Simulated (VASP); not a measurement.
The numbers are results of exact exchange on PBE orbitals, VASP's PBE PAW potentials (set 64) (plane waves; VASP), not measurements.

A VASP calculation is set up with these files.

**INCAR**
```
EDIFF=1E-8   # SCF stop (eV)
PRECFOCK=Normal
AGGAC=0.0
GGA=PE
ALDAC=0.0
ALGO=Eigenval
PREC=Normal
ENCUT=350   # plane-wave cut-off (eV)
LHFCALC=.TRUE.
SYSTEM=Si
AEXX=1.0
LREAL=.FALSE.   # projection in real space or not
LASPH=.TRUE.
NELM=1   # most electronic steps
ISMEAR=0
SIGMA=0.01
LWAVE=.FALSE.
LCHARG=.FALSE.
ISYM=3
```

KPOINTS:
```
Automatic mesh
0
Gamma
4 4 4
0 0 0
```

### POSCAR
```
Si
1
    0.0000000000     2.6410650000     2.6410650000
    2.6410650000     0.0000000000     2.6410650000
    2.6410650000     2.6410650000     0.0000000000
Si
2
Direct
  0.0000000000   0.0000000000   0.0000000000
  0.2500000000   0.2500000000   0.2500000000
```

POTCAR, in this order: Si_GW (PBE.64 set). Program: vasp_std. Read from the step before: WAVECAR.

The run wrote:

### OSZICAR
```
       N       E                     dE             d eps       ncg     rms          rms(c)
EIG:   1    -0.183460443765E+02   -0.18346E+02    0.00000E+00     0   0.000E+00
   1 F= -.18346044E+02 E0= -.18346044E+02  d E =-.666529E-45
```

File OUTCAR:
```
------------------------ aborting loop because EDIFF is reached ----------------------------------------
  volume of cell :       36.84
      direct lattice vectors                 reciprocal lattice vectors
     0.000000000  2.641065000  2.641065000    -0.189317567  0.189317567  0.189317567
     2.641065000  0.000000000  2.641065000     0.189317567 -0.189317567  0.189317567
     2.641065000  2.641065000  0.000000000     0.189317567  0.189317567 -0.189317567
 POSITION                                       TOTAL-FORCE (eV/Angst)
 -----------------------------------------------------------------------------------
      0.00000      0.00000      0.00000         0.000000     -0.000000      0.000000
      1.32053      1.32053      1.32053        -0.000000      0.000000     -0.000000
 -----------------------------------------------------------------------------------
    total drift:                                0.000000      0.000000      0.000000
  FREE ENERGIE OF THE ION-ELECTRON SYSTEM (eV)
  ---------------------------------------------------
  free  energy   TOTEN  =       -18.3460443765 eV

  energy  without entropy=      -18.3460443765  energy(sigma->0) =      -18.34604438

  exchange ACFDT corr.  =         0.00000000  see jH, gK, PRB 81, 115126
```
(Selected blocks of OUTCAR.)

The total energy here is the Hartree–Fock expression evaluated once on fixed PBE orbitals; it holds no correlation energy.

The compound is Si in the diamond structure. This cell is one point of a volume scan, at 0.92 of the reference volume. The k-mesh is coarse (spacing up to 0.52 per Å, 2π included), so the numbers may not be converged in it.
